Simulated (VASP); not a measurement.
Consider the following.

```
CELL_PARAMETERS angstrom
      2.93824     0.00000     0.00000
      0.00000     4.15530     0.00000
      0.00000     0.00000    29.96804
ATOMIC_POSITIONS crystal
  Au 0.00000 0.00000 0.27940
  Au 0.50000 0.50000 0.32842
  Au 0.00000 0.00000 0.37744
  Au 0.50000 0.50000 0.42647
  Au 0.00000 0.00000 0.47549
  Au 0.50000 0.50000 0.52451
  Au 0.00000 0.00000 0.57353
  Au 0.50000 0.50000 0.62256
  Au 0.00000 0.00000 0.67158
  Au 0.50000 0.50000 0.72060
```

Calculation: PBE GGA, VASP's PBE PAW potentials (set 64) (plane waves; VASP). Settings: PREC = Normal, EDIFF = 1E-5, 400 eV cut-off, 9×7×1 Γ-centred mesh, first-order Methfessel-Paxton smearing of 0.10 eV, potentials Au.

### Question
The ions are relaxed. What does this cell relax into?

### Answer

```
CELL_PARAMETERS angstrom
      2.93824     0.00000     0.00000
      0.00000     4.15530     0.00000
      0.00000     0.00000    29.96804
ATOMIC_POSITIONS crystal
  Au 0.00000 0.00000 0.28193
  Au 0.50000 0.50000 0.32485
  Au 0.00000 0.00000 0.37807
  Au 0.50000 0.50000 0.42536
  Au 0.00000 0.00000 0.47577
  Au 0.50000 0.50000 0.52423
  Au 0.00000 0.00000 0.57464
  Au 0.50000 0.50000 0.62193
  Au 0.00000 0.00000 0.67515
  Au 0.50000 0.50000 0.71807
```

### Question
How much energy does the relaxation gain?

### Answer
The energy (σ→0) changes by -8.1 meV/atom, in 7 ionic steps.

```tsv
step	E(σ→0) (eV)	max force (eV/Å)	pressure (GPa)	volume (Å³)
1	-30.7981	0.463	-1.17	365.89
2	-30.8286	0.355	-1.09	365.89
3	-30.8723	0.104	-0.88	365.89
4	-30.8761	0.109	-0.76	365.89
5	-30.8782	0.056	-0.78	365.89
6	-30.8787	0.033	-0.79	365.89
7	-30.8790	0.023	-0.79	365.89
```

The cell is a thin slab with vacuum, built from Au (fcc): (110) face.
